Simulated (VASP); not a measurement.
# SnS2: G0W0 gap of a sheet against vacuum, part 3 of 5

How does the G0W0 gap of a single sheet of SnS2 depend on the vacuum between its repeats?

VASP 6.6.1, plane waves and PAW; the level of theory is named at each step.

So far, gap on the k-mesh (eV): step 4 (empty bands, box 11 Å) 1.57.

### 5. G0W0, box 11 Å, bands in the sums 248

This step: G0W0 on PBE; plane waves and PAW (Sn_d_GW, S_GW) (VASP 6.6.1).

One pass of GW corrects the levels to first order, with G and W from the starting orbitals.

INCAR

```
SYSTEM = SnS2
PREC = Accurate
ENCUT = 300
ISMEAR = 0
SIGMA = 0.01
LREAL = .FALSE.
GGA = PE
NBANDS = 248
ALGO = EVGW0
NELMGW = 1
ENCUTGW = 90
NOMEGA = 48
PRECFOCK = Fast
NBANDSGW = 24
LWAVE = .FALSE.
LCHARG = .FALSE.
```

POSCAR

```
SnS2
1.0
    3.6225534800      0.0000000000      0.0000000000
   -1.8112767400      3.1372233402      0.0000000000
    0.0000000000      0.0000000000     11.0000000000
Sn S
1 2
Direct
    0.0000000000      0.0000000000      0.5000000000
    0.3333333333      0.6666666667      0.6368034390
    0.6666666667      0.3333333333      0.3631965610
```

KPOINTS

```
Automatic mesh
0
Gamma
9 9 1
0 0 0
```

The projector-augmented-wave data sets are Sn_d_GW and S_GW (PBE family, release 64).

The run is started by

```sh
$ mpirun -np 8 vasp_std
```

Log:

```text
[banner, memory and clock lines left out]
running    8 mpi-ranks, on    1 nodes
 distrk:  each k-point on    8 cores,    1 groups
 distr:  one band on    1 cores,    8 groups

 POSCAR found type information on POSCAR SnS
 POSCAR found :  2 types and       3 ions
 [... a notice as in an earlier step ...]

|                                                                             |
|           W    W    AA    RRRRR   N    N  II  N    N   GGGG   !!!           |
|           W    W   A  A   R    R  NN   N  II  NN   N  G    G  !!!           |
|           W    W  A    A  R    R  N N  N  II  N N  N  G       !!!           |
|           W WW W  AAAAAA  RRRRR   N  N N  II  N  N N  G  GGG   !            |
|           WW  WW  A    A  R   R   N   NN  II  N   NN  G    G                |
|           W    W  A    A  R    R  N    N  II  N    N   GGGG   !!!           |
|                                                                             |
|     The default for ENCUTGWSOFT is different in this version of VASP.       |
|     please manually set ENCUTGWSOFT =90 in the INCAR file.                  |
|                                                                             |

 LDA part: xc-table for (Slater+PW92), standard interpolation
 found WAVECAR, reading the header
 POSCAR, INCAR and KPOINTS ok, starting setup
 FFT: planning ... GRIDC
 FFT: planning ... GRID_SOFT
 FFT: planning ... GRID
 reading WAVECAR
 the WAVECAR file was read successfully
 initial charge from wavefunction
 available memory per node:     96.56 GB, setting MAXMEM to     98877

 The Fermi energy was updated, please check that it is located mid-gap
 values below the HOMO (VB) or above the LUMO (CB) will cause erroneous energies
 E-fermi :  -0.2661

 calculate exact exchange contribution
 the WAVEDER file was read successfully
energies w=
    0.000    0.000    0.659    0.000    1.315    0.000    1.965    0.000
    2.609    0.000    3.243    0.000    3.868    0.000    4.481    0.000
    5.083    0.000    5.674    0.000    6.255    0.000    6.826    0.000
    7.389    0.000    7.945    0.000    8.496    0.000    9.043    0.000
    9.590    0.000   10.136    0.000   10.686    0.000   11.242    0.000
   11.805    0.000   12.380    0.000   12.969    0.000   13.576    0.000
   14.205    0.000   14.860    0.000   15.547    0.000   16.273    0.000
   17.043    0.000   17.867    0.000   18.755    0.000   19.720    0.000
   20.777    0.000   21.945    0.000   23.250    0.000   24.721    0.000
   26.401    0.000   28.343    0.000   30.622    0.000   33.340    0.000
   36.647    0.000   40.760    0.000   46.021    0.000   52.989    0.000
   62.647    0.000   76.900    0.000   99.986    0.000  143.624    0.000
 responsefunction array rank=     256
 LDA part: xc-table for (Slater+PW92), standard interpolation

 min. memory requirement per mpi rank    260.1 MB, per node   2080.6 MB

 allocating   6 responsefunctions rank=   256
 shmem allocating  48 responsefunctions rank=   256
 response function shared by NCSHMEM nodes    1
 Doing            6  frequencies on each core in blocks of           48
NQ=   1    0.0000    0.0000    0.0000,
|.........|.........|.........|.........|.........|.........|.........|.........
 performed        637000 updates of chi_q(r,r)
 total number of BLAS operations        262.90 Gflops
NQ=   2    0.1111    0.0000    0.0000,
|.........|.........|.........|.........|.........|.........|.........|.........
 performed       1881000 updates of chi_q(r,r)
 total number of BLAS operations        822.29 Gflops
NQ=   3    0.2222    0.0000    0.0000,
|.........|.........|.........|.........|.........|.........|.........|.........
 performed       3125000 updates of chi_q(r,r)
 total number of BLAS operations       1381.67 Gflops
NQ=   4    0.3333    0.0000    0.0000,
|.........|.........|.........|.........|.........|.........|.........|.........
 performed       4369000 updates of chi_q(r,r)
 total number of BLAS operations       1979.45 Gflops
NQ=   5    0.4444    0.0000    0.0000,
|.........|.........|.........|.........|.........|.........|.........|.........
 performed       5613000 updates of chi_q(r,r)
 total number of BLAS operations       2601.88 Gflops
NQ=   6    0.1111    0.1111    0.0000,
|.........|.........|.........|.........|.........|.........|.........|.........
 performed       6857000 updates of chi_q(r,r)
 total number of BLAS operations       3142.54 Gflops
NQ=   7    0.2222    0.1111    0.0000,
|.........|.........|.........|.........|.........|.........|.........|.........
 performed       8316000 updates of chi_q(r,r)
 total number of BLAS operations       3826.16 Gflops
NQ=   8    0.3333    0.1111    0.0000,
|.........|.........|.........|.........|.........|.........|.........|.........
 performed       9775000 updates of chi_q(r,r)
 total number of BLAS operations       4532.57 Gflops
NQ=   9    0.4444    0.1111    0.0000,
|.........|.........|.........|.........|.........|.........|.........|.........
 performed      11019000 updates of chi_q(r,r)
 total number of BLAS operations       5125.48 Gflops
NQ=  10    0.2222    0.2222    0.0000,
|.........|.........|.........|.........|.........|.........|.........|.........
 performed      12263000 updates of chi_q(r,r)
 total number of BLAS operations       5762.94 Gflops
NQ=  11    0.3333    0.2222    0.0000,
|.........|.........|.........|.........|.........|.........|.........|.........
 performed      13722000 updates of chi_q(r,r)
 total number of BLAS operations       6446.56 Gflops
NQ=  12    0.3333    0.3333    0.0000,
|.........|.........|.........|.........|.........|.........|.........|.........
 performed      14490000 updates of chi_q(r,r)
 total number of BLAS operations       6809.69 Gflops
 resolving degeneracies of screened two electron integrals

 calculate QP shifts <psi_nk| G(iteration)W_0 |psi_nk>: iteration 1
 entering main loop
```

The job ended after 5.2 min (8 MPI ranks of AMD EPYC 7R43, shared host; peak memory 2.3 GiB).

From OUTCAR (step 5):

```text
   k-points           NKPTS =     12   k-points in BZ     NKDIM =     81   number of bands    NBANDS=    248

   NELECT =      26.0000    total number of electrons

 E-fermi :  -0.2661

 QP shifts <psi_nk| G(iteration)W_0 |psi_nk>: iteration 1
 for sc-GW calculations column KS-energies equals QP-energies in previous step
 and V_xc(KS)=  KS-energies - (<T + V_ion + V_H > + <T+V_H+V_ion>^1  + <V_x>^1)
 k-point   1 :       0.0000    0.0000    0.0000
  band No.  KS-energies  QP-energies   sigma(KS)   V_xc(KS)     V^pw_x(r,r')   Z            occupation Imag(sigma)
    ...
     10      -1.5028      -2.0494     -14.0462     -13.3085     -15.8067       0.7410       2.0000       0.0975
     11      -1.5028      -2.0494     -14.0462     -13.3085     -15.8067       0.7410       2.0000       0.0975
     12      -1.1208      -1.6181     -14.1303     -13.4588     -15.7108       0.7406       2.0000       0.0867
     13      -1.1208      -1.6181     -14.1303     -13.4588     -15.7108       0.7406       2.0000       0.0867
     14       1.4457       2.0685     -11.0190     -11.8134      -8.0795       0.7841       0.0000      -0.0471
     15       2.8904       3.4417      -9.7887     -10.4817      -6.1711       0.7956       0.0000      -0.0727
     16       4.4751       5.2136     -10.4264     -11.3752      -6.3139       0.7784       0.0000      -0.1305
     17       4.4751       5.2136     -10.4264     -11.3752      -6.3139       0.7784       0.0000      -0.1305
    ...

 k-point   2 :       0.1111    0.0000    0.0000
  band No.  KS-energies  QP-energies   sigma(KS)   V_xc(KS)     V^pw_x(r,r')   Z            occupation Imag(sigma)
    ...
     10      -2.0491      -2.7544     -13.2933     -12.3170     -15.5733       0.7224       2.0000       0.1303
     11      -1.8573      -2.4197     -13.8676     -13.1024     -15.7020       0.7350       2.0000       0.1099
     12      -1.6647      -2.2133     -13.6956     -12.9524     -15.4120       0.7380       2.0000       0.1033
     13      -1.0532      -1.5546     -14.1600     -13.4841     -15.7563       0.7419       2.0000       0.0851
     14       1.8719       2.5654     -11.6207     -12.5228      -8.5717       0.7687       0.0000      -0.0606
     15       3.4875       4.0799      -9.9175     -10.6664      -6.2017       0.7910       0.0000      -0.0881
     16       4.2314       4.7982      -8.8310      -9.5448      -5.2268       0.7939       0.0000      -0.1132
     17       4.7624       5.5240     -10.5798     -11.5661      -6.3716       0.7723       0.0000      -0.1482
    ...

[... 7 parts as in an earlier step ...]

[... 8 further parts left out ...]
```

This step gave:

* quasiparticle gap on the mesh: 2.679 eV
* smallest direct quasiparticle gap on the mesh: 3.018 eV
* gap of the starting orbitals on the mesh: 1.574 eV

GW takes the gap from 1.574 to 2.679 eV. The mesh misses a band edge: at the starting level the path gave a gap 0.06 eV smaller. The sheet keeps a typed, unrelaxed lattice constant, and the Coulomb interaction between its repeats isn't cut. Spin-orbit coupling is left out. The value holds for 248 bands, ENCUTGW = 90 eV and this mesh, and isn't shown to be converged in them.

### 6. Ground state with more vacuum, box 12.5 Å, height 12.5

This step: PBE; plane waves and PAW (Sn_d_GW, S_GW) (VASP 6.6.1).

The cell is made 12.5 Å high around the same sheet, and the chain is run again; the band count grows with the volume, so that the sums reach the same energy.

INCAR

```
SYSTEM = SnS2
PREC = Accurate
ENCUT = 300
EDIFF = 1E-08
NELM = 100
ISMEAR = 0
SIGMA = 0.01
LREAL = .FALSE.
ALGO = Normal
GGA = PE
NBANDS = 19
LORBIT = 11
LWAVE = .TRUE.
LCHARG = .FALSE.
KPAR = 8
```

POSCAR

```
SnS2
1.0
    3.6225534800      0.0000000000      0.0000000000
   -1.8112767400      3.1372233402      0.0000000000
    0.0000000000      0.0000000000     12.5000000000
Sn S
1 2
Direct
    0.0000000000      0.0000000000      0.5000000000
    0.3333333333      0.6666666667      0.6203870263
    0.6666666667      0.3333333333      0.3796129737
```

KPOINTS is that of step 5.

The run is started by

```sh
$ mpirun -np 8 vasp_std
```

Log:

```text
[... set-up lines as in an earlier step ...]
 entering main loop
       N       E                     dE             d eps       ncg     rms          rms(c)
DAV:   1     0.201369791885E+03    0.20137E+03   -0.83076E+03   581   0.291E+03
DAV:   2     0.118305187585E+02   -0.18954E+03   -0.18276E+03   776   0.630E+02
DAV:   3    -0.126807196494E+02   -0.24511E+02   -0.24411E+02   746   0.135E+02
DAV:   4    -0.135397278063E+02   -0.85901E+00   -0.85731E+00   701   0.209E+01
DAV:   5    -0.136804644331E+02   -0.14074E+00   -0.14072E+00   850   0.134E+01    0.879E+00
DAV:   6    -0.131825291520E+02    0.49794E+00   -0.11262E+00   816   0.307E+01    0.547E+00
DAV:   7    -0.131488040640E+02    0.33725E-01   -0.34166E-01   696   0.722E+00    0.146E+00
DAV:   8    -0.131451973237E+02    0.36067E-02   -0.43008E-02   672   0.519E+00    0.160E-01
DAV:   9    -0.131445506601E+02    0.64666E-03   -0.60856E-03   640   0.166E+00    0.475E-02
DAV:  10    -0.131446671076E+02   -0.11645E-03   -0.94093E-04   756   0.182E-01    0.193E-02
DAV:  11    -0.131446921624E+02   -0.25055E-04   -0.69707E-05   689   0.547E-02    0.108E-02
DAV:  12    -0.131447500718E+02   -0.57909E-04   -0.30905E-05   588   0.543E-02    0.805E-03
DAV:  13    -0.131448121364E+02   -0.62065E-04   -0.14911E-05   675   0.668E-02    0.111E-02
DAV:  14    -0.131448631590E+02   -0.51023E-04   -0.14590E-05   588   0.327E-02    0.352E-03
DAV:  15    -0.131448734596E+02   -0.10301E-04   -0.15622E-06   676   0.193E-02    0.147E-03
DAV:  16    -0.131448759565E+02   -0.24970E-05   -0.41459E-07   654   0.925E-03    0.336E-04
DAV:  17    -0.131448769924E+02   -0.10359E-05   -0.74781E-08   556   0.183E-03    0.218E-04
DAV:  18    -0.131448770323E+02   -0.39807E-07   -0.41910E-09   526   0.981E-04    0.773E-05
DAV:  19    -0.131448770645E+02   -0.32281E-07   -0.35167E-09   483   0.407E-04    0.186E-05
DAV:  20    -0.131448770655E+02   -0.96998E-09   -0.41055E-10   474   0.542E-04
   1 F= -.13144877E+02 E0= -.13144877E+02  d E =-.685337E-26
 writing wavefunctions
```

Elapsed: 11 s, on 8 MPI ranks; peak memory 1.2 GiB; 78 s of CPU time.

OUTCAR, selected parts (step 6):

```text
   ENCUT  =  300.0 eV  22.05 Ry    4.70 a.u.   5.12  5.12 17.65*2*pi/ulx,y,z

   NELECT =      26.0000    total number of electrons

 E-fermi :  -1.6544

 k-point     1 :       0.0000    0.0000    0.0000
  band No.  band energies     occupation
    ...
      9      -2.7989      2.00000
     10      -2.1766      2.00000
     11      -2.1766      2.00000
     12      -1.7948      2.00000
     13      -1.7948      2.00000
     14       0.7806      0.00000
     15       2.2161      0.00000
     16       3.8006      0.00000
     17       3.8006      0.00000
     18       4.3572      0.00000
    ...

  Total        1.1770106      1.1770106     -0.2554720      0.0000000      0.0000000      0.0000000
  in kB       13.2745774     13.2745774     -2.8812674      0.0000000      0.0000000      0.0000000
  external PRESSURE =       7.8892958 kB  Pullay stress =       0.0000000 kB

 POSITION                                       TOTAL-FORCE (eV/Angst)
 -----------------------------------------------------------------------------------
      0.00000      0.00000      6.25000         0.000000      0.000000      0.000000
     -0.00000      2.09148      7.75484        -0.000000     -0.000000      0.012018
      1.81128      1.04574      4.74516         0.000000      0.000000     -0.012018
 -----------------------------------------------------------------------------------
    total drift:                                0.000000      0.000000      0.000000

  FREE ENERGIE OF THE ION-ELECTRON SYSTEM (eV)
  ---------------------------------------------------
  free  energy   TOTEN  =       -13.1448770655 eV

  energy  without entropy=      -13.1448770655  energy(sigma->0) =      -13.14487707

[... 2 parts as in an earlier step ...]

[... 14 further parts left out ...]
```

This step gave:

```
Fermi energy : -1.654 eV
```

### 7. Empty bands, box 12.5 Å, height 12.5

The empty bands are made again, for the run that follows.

INCAR

```
SYSTEM = SnS2
PREC = Accurate
ENCUT = 300
ISMEAR = 0
SIGMA = 0.01
LREAL = .FALSE.
GGA = PE
NBANDS = 280
ALGO = Exact
NELM = 1
LWAVE = .TRUE.
LCHARG = .FALSE.
LOPTICS = .TRUE.
NEDOS = 1000
CSHIFT = 0.1
```

POSCAR is that of step 6.

KPOINTS is that of step 6.

The run is started by

```sh
$ mpirun -np 8 vasp_std
```

Log:

```text
[banner, memory and clock lines left out]
running    8 mpi-ranks, on    1 nodes
[...]
[... a notice as in an earlier step ...]

 LDA part: xc-table for (Slater+PW92), standard interpolation
 found WAVECAR, reading the header
  number of bands has changed, file:    19 present:   280
  trying to continue reading WAVECAR, but it might fail
 POSCAR, INCAR and KPOINTS ok, starting setup
[...]
reading WAVECAR
 random initialization beyond band           19
 the WAVECAR file was read successfully
 initial charge from wavefunction
 entering main loop
       N       E                     dE             d eps       ncg     rms          rms(c)
DIA:   1    -0.131448770691E+02   -0.13145E+02    0.00000E+00     0   0.000E+00
   1 F= -.13144877E+02 E0= -.13144877E+02  d E =-.468081E-29
 writing wavefunctions
 optical routines
 imaginary and real dielectric function
 recalculating local potential from charge density
 direction            1
 direction            2
 direction            3
```

The job ended after 43 s (8 MPI ranks; peak memory 2 GiB).

From OUTCAR (step 7):

```text
  Total        1.1766554      1.1766554     -0.2557914      0.0000000      0.0000000     -0.0000000
  in kB       13.2705718     13.2705718     -2.8848700      0.0000000      0.0000000     -0.0000000
  external PRESSURE =       7.8854245 kB  Pullay stress =       0.0000000 kB

 POSITION                                       TOTAL-FORCE (eV/Angst)
 -----------------------------------------------------------------------------------
      0.00000      0.00000      6.25000         0.000000      0.000000      0.000000
     -0.00000      2.09148      7.75484        -0.000000      0.000000      0.012019
      1.81128      1.04574      4.74516         0.000000     -0.000000     -0.012019
 -----------------------------------------------------------------------------------
    total drift:                                0.000000      0.000000      0.000000

  FREE ENERGIE OF THE ION-ELECTRON SYSTEM (eV)
  ---------------------------------------------------
  free  energy   TOTEN  =       -13.1448770691 eV

  energy  without entropy=      -13.1448770691  energy(sigma->0) =      -13.14487707

[... 1 part as in an earlier step ...]

[... 2 further parts left out ...]
[key lines of the parts left out:]
E-fermi :  -1.6496
```

WAVECAR now holds 280 bands for 26 electrons.

[end of part 3 of 5]

[Lines on the potential files, build, host, timing and source positions are cut from VASP's logs without a mark.]

[Logs are printed without paths, hosts, clocks, repeated set-up lines and the standing remarks that a program may print on its own settings, such as how far it seeks lower states.]

[Hosts, paths, dates, database ids (printed as entryN), source tags and the programs' standing remarks are cut or masked in the printed files.]

[Pressures printed for these runs are not shown converged in the cutoff: they can be off by several GPa and have the wrong sign.]

[In band tables of VASP the shares of atoms and orbitals are scaled to a sum of 1 inside the atoms' spheres.]
